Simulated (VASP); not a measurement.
# B2SbP (P1) in VASP: further runs, part 2 of 2

VASP 6.6.1. Earlier steps stand in the parts before.

## 3. Single point, PBEsol

Contents of INCAR:

```
SYSTEM = B2SbP
ALGO = Normal ; EDIFF = 1E-6
ENCUT = 520 ; GGA = PS
ISIF = 2 ; ISMEAR = -1
LASPH = .True. ; LCHARG = .False.
LREAL = Auto ; LWAVE = .False.
NBANDS = 86 ; NELM = 100
PREC = Accurate ; SIGMA = 0.146
```

Contents of KPOINTS:

```
k-points
0
Gamma
  2 2 2
  0 0 0
```

Contents of POSCAR:

```
B2SbP
1.0
    6.8911256769      0.0000000000      0.0000000000
    0.0000000000      6.8911256769      0.0000000000
    0.0000000000      0.0000000000      9.8635996921
P B Sb
8 16 8
Direct
    0.0030971718      0.0220634490     -0.0050795857
    0.0203920240     -0.0128402824      0.4853610395
   -0.0091488681      0.4882338761      0.0104645366
    0.0182658111      0.4934645165      0.5086088402
    0.5039086737      0.0008402111      0.0079630158
    0.4909588300     -0.0175585246      0.5056194651
    0.5088492308      0.5131270515      0.0050808023
    0.5040083671      0.5025541780      0.4939964265
    0.0145762833      0.2343216589      0.3934707532
    0.2367915021     -0.0044767722      0.1097083249
   -0.0044423802      0.2502453272      0.8855184996
    0.2524221849     -0.0236010788      0.6027544898
   -0.0001980808      0.7364786594      0.3885901820
    0.2263540201      0.4837941080      0.1156785591
   -0.0077308124      0.7737696641      0.8885424463
    0.2898092552      0.5031211391      0.6246364606
    0.5058889017      0.2398351267      0.4011147171
    0.7548115132      0.0023251644      0.1052787048
    0.5254961482      0.2496747383      0.9009420777
    0.7547443254     -0.0072921323      0.5959471373
    0.4898565428      0.7210720328      0.3805995901
    0.7494099284      0.5442250186      0.0944920748
    0.4932117276      0.7588336427      0.8980032926
    0.7458910548      0.4906275344      0.5976250237
    0.2511881340      0.2469492039      0.2559625369
    0.2493261741      0.2391696331      0.7562613278
    0.2449697015      0.7405769738      0.2471782185
    0.2357794758      0.7534210292      0.7566046102
    0.7593933481      0.2624936890      0.2525592155
    0.7523799802      0.2456645081      0.7394459657
    0.7428194231      0.7604714013      0.2521929192
    0.7514966702      0.7580035897      0.7382569475
```

Potentials or basis: VASP PAW PBE potentials, release 64 (P, B, Sb).

Command:

```
> cat potpaw_PBE.64/P/POTCAR potpaw_PBE.64/B/POTCAR potpaw_PBE.64/Sb/POTCAR > POTCAR
> mpirun -np 1 vasp_std > vasp.out
```

OUTCAR:

```text
SYSTEM = B2SbP
   EDIFF = 1E-6
   ENCUT = 520
   GGA = PS
   ISIF = 2
   ISMEAR = -1
   LASPH = .True.
   LREAL = Auto
   NELM = 100
   PREC = Accurate

 ion  position               nearest neighbor table
   1  0.003  0.022  0.995-  11 1.91  10 1.98  15 2.01  18 2.03  26 3.26
   2  0.020  0.987  0.485-   9 1.93  12 1.98  13 1.98  20 2.13  27 3.29  25 3.29
   3  0.991  0.488  0.010-  22 1.90  14 1.93  11 2.05  15 2.31  29 3.27
   4  0.018  0.493  0.509-  13 2.05  24 2.07   9 2.12  16 2.19
   5  0.504  0.001  0.008-  18 1.98  23 1.99  19 2.02  10 2.10  31 3.36
   6  0.491  0.982  0.506-  12 1.90  20 2.03  17 2.05  21 2.18  32 3.30
   7  0.509  0.513  0.005-  22 1.89  23 2.00  19 2.09  14 2.24
   8  0.504  0.503  0.494-  21 1.88  24 1.96  16 1.96  17 2.03
   9  0.015  0.234  0.393-   2 1.93   4 2.12  25 2.12  29 2.25
  10  0.237  0.996  0.110-   1 1.98   5 2.10  27 2.22  25 2.26
  11  0.996  0.250  0.886-   1 1.91   3 2.05  26 2.17  30 2.21
  12  0.252  0.976  0.603-   6 1.90   2 1.98  28 2.16  26 2.36
[... 24 lines left out ...]
  31  0.743  0.760  0.252-  22 2.15  21 2.17  18 2.21  13 2.23   5 3.36  29 3.43  27 3.43  29 3.46
                            27 3.46
  32  0.751  0.758  0.738-  20 2.14  15 2.23  24 2.31  23 2.38   6 3.30  28 3.34  30 3.36  30 3.53
                            28 3.56

  LATTYP: Found a simple tetragonal cell.
 ALAT       =     6.8911256769
 C/A-ratio  =     1.4313481069

  Lattice vectors:

 A1 = (   6.8911256769,   0.0000000000,   0.0000000000)
 A2 = (   0.0000000000,   6.8911256769,   0.0000000000)
 A3 = (   0.0000000000,   0.0000000000,   9.8635996921)

Analysis of symmetry for initial positions (statically):
=====================================================================
 Subroutine PRICEL returns:
 Original cell was already a primitive cell.

 Routine SETGRP: Setting up the symmetry group for a
 simple tetragonal supercell.

 Subroutine GETGRP returns: Found  1 space group operations
 (whereof  1 operations were pure point group operations)
 out of a pool of 16 trial point group operations.

The static configuration has the point symmetry C_1 .

Analysis of symmetry for dynamics (positions and initial velocities):
=====================================================================
 Subroutine PRICEL returns:
 Original cell was already a primitive cell.

 Routine SETGRP: Setting up the symmetry group for a
 simple tetragonal supercell.

 Subroutine GETGRP returns: Found  1 space group operations
 (whereof  1 operations were pure point group operations)
 out of a pool of 16 trial point group operations.

The dynamic configuration has the point symmetry C_1 .

 Subroutine INISYM returns: Found  1 space group operations
 (whereof  1 operations are pure point group operations),
 and found     1 'primitive' translations

----------------------------------------------------------------------------------------

                                     Primitive cell

  volume of cell :     468.3988

  direct lattice vectors                    reciprocal lattice vectors
     6.891125677  0.000000000  0.000000000     0.145114172  0.000000000  0.000000000
     0.000000000  6.891125677  0.000000000     0.000000000  0.145114172  0.000000000
     0.000000000  0.000000000  9.863599692     0.000000000  0.000000000  0.101382865

  length of vectors
     6.891125677  6.891125677  9.863599692     0.145114172  0.145114172  0.101382865

  position of ions in fractional coordinates (direct lattice)
     0.003097172  0.022063449  0.994920414
[... 104 lines left out ...]
   number of dos      NEDOS =    301   number of ions     NIONS =     32
   total plane-waves  NPLWV = 233280
   dimension x,y,z NGX =    54 NGY =   54 NGZ =   80
   dimension x,y,z NGXF=   108 NGYF=  108 NGZF=  160
   ions per type =               8  16   8
   NGX,Y,Z   is equivalent  to a cutoff of  13.03, 13.03, 13.48 a.u.
   NGXF,Y,Z  is equivalent  to a cutoff of  26.05, 26.05, 26.97 a.u.
 SYSTEM =  B2SbP
   PREC   = accura    normal or accurate (medium, high low for compatibility)
   ISTART =      0    job   : 0-new  1-cont  2-samecut
   ICHARG =      2    charge: 1-file 2-atom 10-const
   ISPIN  =      1    spin polarized calculation?
   LNONCOLLINEAR =      F non collinear calculations
   LSORBIT =      F    spin-orbit coupling
   LASPH  =      T    aspherical Exc in radial PAW
   ENCUT  =  520.0 eV  38.22 Ry    6.18 a.u.  12.81 12.81 18.34*2*pi/ulx,y,z
   NELM   =    100;   NELMIN=  2; NELMDL= -5     # of ELM steps
   EDIFF  = 0.1E-05   stopping-criterion for ELM
   LREAL  =      T    real-space projection
   EDIFFG = 0.1E-04   stopping-criterion for IOM
   NSW    =      0    number of steps for IOM
   IBRION =     -1    ionic relax: 0-MD 1-quasi-New 2-CG
   NFREE  =      0    steps in history (QN), initial steepest desc. (CG)
   ISIF   =      2    stress and relaxation
   ISYM   =      2    0-nonsym 1-usesym 2-fastsym
   POTIM  = 0.5000    time-step for ionic-motion
   TEBEG  =    0.0;   TEEND  =   0.0 temperature during run
   PSTRESS=    0.0 pullay stress
   NELECT =     128.0000    total number of electrons
   NUPDOWN=      -1.0000    fix difference up-down
   EMIN   =  10.00;   EMAX   =-10.00  energy-range for DOS
   EFERMI =   0.00;   METHOD = LEGACY
   ISMEAR =    -1;   SIGMA  =   0.15  broadening in eV -4-tet -1-fermi 0-gaus
   EFERMI_NEDOS =   21; number of points for ismear=-14 and -15
   IALGO  =     38    algorithm
   IMIX   =      4    mixing-type and parameters
     AMIX     =   0.40;   BMIX     =  1.00
     AMIX_MAG =   1.60;   BMIX_MAG =  1.00
  volume/ion in A,a.u.               =      14.64        98.78
  Fermi-wavevector in a.u.,A,eV,Ry     =   1.062363  2.007575 15.355738  1.128615
  Thomas-Fermi vector in A             =   2.197811
   LORBIT       =      0    0 simple, 1 ext, 2 COOP (PROOUT), +10 PAW based schemes
   GGA     = PS    functional components
   LHFCALC =     F    Hartree Fock is set to
   AEXX    =    0.0000 exact exchange contribution
   IVDW    =     0    specifies the selected vdW correction
   LEPSILON=     F    determine dielectric tensor
   LRPA    =     F    only Hartree local field effects (RPA)
 non-spin polarized calculation
  energy-cutoff  :      520.00
  volume of cell :      468.40
 maximum number of plane-waves:     12622
 NGX is ok and might be reduce to    54
   NGX = 25   NGY = 25   NGZ = 37

 number of electron     127.9999999 magnetization

 Free energy of the ion-electron system (eV)
  ---------------------------------------------------
  ext. energy  EPLUGINS =         0.00000000
  ---------------------------------------------------
  free energy    TOTEN  =      -187.67072853 eV

  energy without entropy =     -187.48491933  energy(sigma->0) =     -187.57782393

 E-fermi :   8.0464     XC(G=0): -10.6583

 val. band max:        7.9652399684   @ k =   0.0000   0.0000   0.0000
 cond. band min:       8.1676048239   @ k =   0.0000   0.0000   0.0000
 fundamental gap:      0.2023648555
 Fermi energy:         8.0464386942

 k-point     1 :       0.0000    0.0000    0.0000
  band No.  band energies     occupation
      1      -7.0680      2.00000
      2      -6.1286      2.00000
      3      -5.3554      2.00000
      4      -5.1428      2.00000
      5      -4.8467      2.00000
      6      -4.7778      2.00000
[... 621 lines left out ...]
     75      10.8173      0.00000
     76      10.8772      0.00000
 [bands above 76 left out]

------------------------ aborting loop because EDIFF is reached ----------------------------------------

  FORCE on cell =-STRESS in cart. coord.  units (eV):
  Direction    XX          YY          ZZ          XY          YZ          ZX
  --------------------------------------------------------------------------------------
  -------------------------------------------------------------------------------------
  Total        4.0843779     -0.0420187     -1.4671252     -0.7793077     -4.3390442     -2.1221159
  in kB       13.9707820     -0.1437267     -5.0183618     -2.6656539    -14.8418788     -7.2587846
  external PRESSURE =       2.9362312 kB  Pullay stress =       0.0000000 kB

 VOLUME and BASIS-vectors are now :
 -----------------------------------------------------------------------------
  energy-cutoff  :      520.00
  volume of cell :      468.40
      direct lattice vectors                 reciprocal lattice vectors
     6.891125677  0.000000000  0.000000000     0.145114172  0.000000000  0.000000000
     0.000000000  6.891125677  0.000000000     0.000000000  0.145114172  0.000000000
     0.000000000  0.000000000  9.863599692     0.000000000  0.000000000  0.101382865

 POSITION                                       TOTAL-FORCE (eV/Angst)
 -----------------------------------------------------------------------------------
      0.02134      0.15204      9.81350        -0.888154     -2.082738      0.633481
      0.14052      6.80264      4.78741        -1.624702     -0.208261      1.470920
      6.82808      3.36448      0.10322         0.448276      1.460667     -2.394255
      0.12587      3.40053      5.01671        -0.470215     -0.314321     -0.626830
      3.47250      0.00579      0.07854        -0.236249      0.333445     -0.492402
      3.38326      6.77013      4.98723         1.508787      0.328684     -1.580472
[... 24 lines left out ...]
      5.11886      5.24050      2.48753         1.071823      0.219203      0.190734
      5.17866      5.22350      7.28187        -0.918509     -1.425054      1.446058
 -----------------------------------------------------------------------------------
    total drift:                               -0.004063      0.002301      0.007879

  FREE ENERGIE OF THE ION-ELECTRON SYSTEM (eV)
  ---------------------------------------------------
  free  energy   TOTEN  =      -187.6707285329 eV

  energy  without entropy=     -187.4849193259  energy(sigma->0) =     -187.57782393
```

Run time: 13 min. Hardware: 1 thread of AMD EPYC 7R43 (Zen 3), shared host; peak memory 0.57 GiB.

What came out:

* Free energy: -187.6707 eV
* Pressure: 0.3 GPa
* Largest force: 2.870 eV/Å
* Band gap on the k mesh: 0.20 eV, direct

Forces in eV/Å, atoms in the order of the input:
```
P   -0.888 -2.083  0.633
P   -1.625 -0.208  1.471
P    0.448  1.461 -2.394
P   -0.470 -0.314 -0.627
P   -0.236  0.333 -0.492
P    1.509  0.329 -1.580
P   -1.604 -0.948 -1.132
P    0.323 -1.976  1.031
B   -0.809  1.119  0.452
B    1.225  0.636 -0.097
B   -0.152  1.045  0.634
B   -0.574  1.486  0.578
B    0.102 -0.061  0.414
B    1.496  0.987 -0.703
B   -0.445 -1.004  0.840
B   -2.015 -0.699 -0.805
B   -0.326  0.045 -0.623
B    0.015  1.139  0.609
B   -1.648  0.027 -0.372
B    0.183  0.462 -0.326
B    0.394  2.081  0.837
B    0.084 -2.363  1.627
B    0.429  0.052 -0.761
B    1.300  1.115  0.555
Sb   1.261 -0.984 -0.403
Sb   2.048  0.314 -0.550
Sb  -0.953 -0.029 -0.789
Sb   1.808 -0.578  0.248
Sb  -0.599 -0.056 -0.159
Sb  -0.434 -0.121  0.249
Sb   1.072  0.219  0.191
Sb  -0.919 -1.425  1.446
```

Caveat: the k points lie up to 0.46 Å⁻¹ apart; the PAW data sets were made with another functional, which shifts forces and pressure a little; spin-orbit coupling is left out, which moves the levels of the heavy elements.

## 4. Single point, PBEsol

Contents of INCAR:

```
ALGO     = Normal         # electronic algorithm
EDIFF    = 1E-6           # SCF threshold, eV
ENCUT    = 520            # plane-wave cutoff, eV
GGA      = PS             # functional
ISIF     = 2              # what is computed and relaxed
ISMEAR   = -1             # smearing method
LASPH    = True           # aspherical terms in the spheres
LCHARG   = False          # write CHGCAR
LREAL    = Auto         
LWAVE    = False          # write WAVECAR
NBANDS   = 86             # bands
NELM     = 100            # most SCF steps
PREC     = Accurate       # precision mode
SIGMA    = 0.146          # smearing width, eV
```

Contents of KPOINTS:

```
k-points
0
Gamma
  2 2 2
```

Contents of POSCAR:

```
B2SbP
1.0
    6.8911256769      0.0000000000      0.0000000000
    0.0000000000      6.8911256769      0.0000000000
    0.0000000000      0.0000000000      9.8635996921
P B Sb
8 16 8
Direct
   -0.0016074297      0.0186849008     -0.0052141208
    0.0216352171     -0.0208099528      0.4846938389
   -0.0097965127      0.4903656033      0.0038688715
    0.0241262470      0.4888285540      0.5099375641
    0.5046020292      0.0027116034      0.0093982930
    0.4960675745     -0.0240207490      0.5019502164
    0.5048998035      0.5135519458      0.0027513282
    0.5058674248      0.4932468452      0.4940327215
    0.0036356905      0.2465975923      0.4011578048
    0.2553196796      0.0071978081      0.1105778858
   -0.0062362816      0.2723965703      0.8882337355
    0.2391036062     -0.0049031177      0.6058071279
   -0.0023374991      0.7300445872      0.3932184112
    0.2449537389      0.4933465386      0.1150637734
   -0.0208208364      0.7681374928      0.8983049066
    0.2730952951      0.4874608529      0.6225643976
    0.5014925227      0.2368479515      0.3989680363
    0.7564604456      0.0245238598      0.1099458650
    0.4986686009      0.2497368472      0.9078559836
    0.7592151479      0.0004266357      0.5831617441
    0.5086243038      0.7395441963      0.3898567582
    0.7413031251      0.5286256804      0.1114355848
    0.4971877108      0.7650185539      0.8914683558
    0.7704530796      0.5083342206      0.5992943940
    0.2535868713      0.2441707029      0.2580345999
    0.2519517248      0.2348398616      0.7584581931
    0.2406799814      0.7362160027      0.2446789281
    0.2322408667      0.7541976803      0.7599144566
    0.7628965493      0.2678044323      0.2534170159
    0.7534406196      0.2433705433      0.7347470727
    0.7408831647      0.7649933040      0.2533403705
    0.7508847237      0.7591965733      0.7346589710
```

Potentials or basis: VASP PAW PBE potentials, release 64 (P, B, Sb).

Command:

```
> cat potpaw_PBE.64/P/POTCAR potpaw_PBE.64/B/POTCAR potpaw_PBE.64/Sb/POTCAR > POTCAR
> mpirun -np 1 vasp_std > vasp.out
```

OUTCAR:

```text
EDIFF = 1E-6
   ENCUT = 520
   GGA = PS
   ISIF = 2
   ISMEAR = -1
   LASPH = True
   LREAL = Auto
   NELM = 100
   PREC = Accurate

 ion  position               nearest neighbor table
   1  0.998  0.019  0.995-  15 1.98  18 2.02  11 2.04  10 2.11  26 3.27  28 3.36
   2  0.022  0.979  0.485-  12 1.92  13 1.95   9 2.02  20 2.06  27 3.27  25 3.30  31 3.34
   3  0.990  0.490  0.004-  11 1.89  22 2.03  14 2.07  15 2.18  29 3.30
   4  0.024  0.489  0.510-  24 1.96   9 1.99  13 2.03  16 2.04  30 3.36
   5  0.505  0.003  0.009-  19 1.98  10 1.99  18 2.00  23 2.01  31 3.34
[... 909 lines left out ...]
  Total       -3.6407902      0.4661920     -4.5487087     -0.1932716      3.9302146     -1.0130100
  in kB      -12.4534721      1.5946288    -15.5590448     -0.6610933     13.4434604     -3.4650422
  external PRESSURE =      -8.8059627 kB  Pullay stress =       0.0000000 kB

 VOLUME and BASIS-vectors are now :
 -----------------------------------------------------------------------------
  energy-cutoff  :      520.00
  volume of cell :      468.40
      direct lattice vectors                 reciprocal lattice vectors
     6.891125677  0.000000000  0.000000000     0.145114172  0.000000000  0.000000000
     0.000000000  6.891125677  0.000000000     0.000000000  0.145114172  0.000000000
     0.000000000  0.000000000  9.863599692     0.000000000  0.000000000  0.101382865

 POSITION                                       TOTAL-FORCE (eV/Angst)
 -----------------------------------------------------------------------------------
      6.88005      0.12876      9.81217         0.011043     -0.218997      0.972370
      0.14909      6.74772      4.78083        -2.011713      1.203227      1.015489
      6.82362      3.37917      0.03816         0.180045      2.731977      0.300660
      0.16626      3.36858      5.02982        -0.479716      0.194636     -0.481496
      3.47728      0.01869      0.09270         0.205810      0.461800     -0.482142
      3.41846      6.72560      4.95104         0.231686      1.494485     -0.519657
[... 24 lines left out ...]
      5.10552      5.27166      2.49885         1.829564      0.664771     -0.481115
      5.17444      5.23172      7.24638        -0.620822     -0.055638      1.412448
 -----------------------------------------------------------------------------------
    total drift:                                0.020153      0.003431      0.015165

  FREE ENERGIE OF THE ION-ELECTRON SYSTEM (eV)
  ---------------------------------------------------
  free  energy   TOTEN  =      -188.5807371636 eV

  energy  without entropy=     -188.4070229485  energy(sigma->0) =     -188.49388006
```

OSZICAR:

```text
N       E                     dE             d eps       ncg     rms          rms(c)
DAV:   1     0.560069790086E+03    0.56007E+03   -0.50138E+04  1376   0.128E+03
DAV:   2    -0.140805403190E+03   -0.70088E+03   -0.66200E+03  1616   0.217E+02
DAV:   3    -0.198917382659E+03   -0.58112E+02   -0.56774E+02  1714   0.661E+01
DAV:   4    -0.200384708688E+03   -0.14673E+01   -0.14557E+01  1696   0.108E+01
DAV:   5    -0.200435405015E+03   -0.50696E-01   -0.50635E-01  1712   0.187E+00    0.249E+01
DAV:   6    -0.189627396683E+03    0.10808E+02   -0.26390E+01  1584   0.113E+01    0.130E+01
DAV:   7    -0.188708064412E+03    0.91933E+00   -0.47964E+00  1712   0.498E+00    0.395E+00
DAV:   8    -0.188584504399E+03    0.12356E+00   -0.40757E-01  1664   0.168E+00    0.138E+00
DAV:   9    -0.188580478832E+03    0.40256E-02   -0.39355E-02  1616   0.553E-01    0.253E-01
DAV:  10    -0.188580536714E+03   -0.57882E-04   -0.27886E-03  1632   0.149E-01    0.108E-01
DAV:  11    -0.188580727187E+03   -0.19047E-03   -0.45476E-04  1672   0.599E-02    0.516E-02
DAV:  12    -0.188580727166E+03    0.20925E-07   -0.25102E-05  1648   0.153E-02    0.336E-02
DAV:  13    -0.188580736753E+03   -0.95860E-05   -0.22468E-05  1600   0.135E-02    0.499E-03
DAV:  14    -0.188580737164E+03   -0.41106E-06   -0.17820E-06  1000   0.406E-03
   1 F= -.18858074E+03 E0= -.18849388E+03  d E =-.173714E+00
```

It took 14 min on 1 thread of AMD EPYC 7R43 (Zen 3), shared host; peak memory 0.57 GiB.

Results:

```
Free energy            : -188.5807 eV
Pressure               : -0.9 GPa
Largest force          : 2.754 eV/Å
Band gap on the k mesh : 0.22 eV, indirect (least direct gap 0.27 eV)
```

Forces in eV/Å, atoms in the order of the input:
```
P    0.011 -0.219  0.972
P   -2.012  1.203  1.015
P    0.180  2.732  0.301
P   -0.480  0.195 -0.481
P    0.206  0.462 -0.482
P    0.232  1.494 -0.520
P   -1.016 -0.606 -0.290
P    0.746 -0.215  1.263
B    0.667 -0.324 -0.668
B   -0.667 -0.900 -0.229
B   -0.275 -1.866 -0.378
B    1.154 -0.677  0.504
B    0.656 -0.041 -0.402
B    0.235 -0.611 -1.551
B    0.509 -0.946 -0.273
B   -0.471  0.946 -0.691
B    0.437 -0.006 -0.479
B    0.079 -0.759  0.142
B    0.637  0.135 -1.335
B    0.216 -0.419  1.105
B   -2.402 -0.176  0.339
B    0.620 -1.699 -0.273
B    0.217 -0.350 -0.095
B   -0.892 -0.988  0.392
Sb   0.185  0.293 -0.322
Sb   0.521  0.905 -0.179
Sb   0.592  1.592  0.770
Sb   0.947 -0.735 -0.466
Sb  -1.288  0.086  0.494
Sb  -0.752  0.884  0.886
Sb   1.830  0.665 -0.481
Sb  -0.621 -0.056  1.412
```

Caveat: the k points lie up to 0.46 Å⁻¹ apart; the PAW data sets were made with another functional, which shifts forces and pressure a little; spin-orbit coupling is left out, which moves the levels of the heavy elements. A k mesh can miss the band edges.
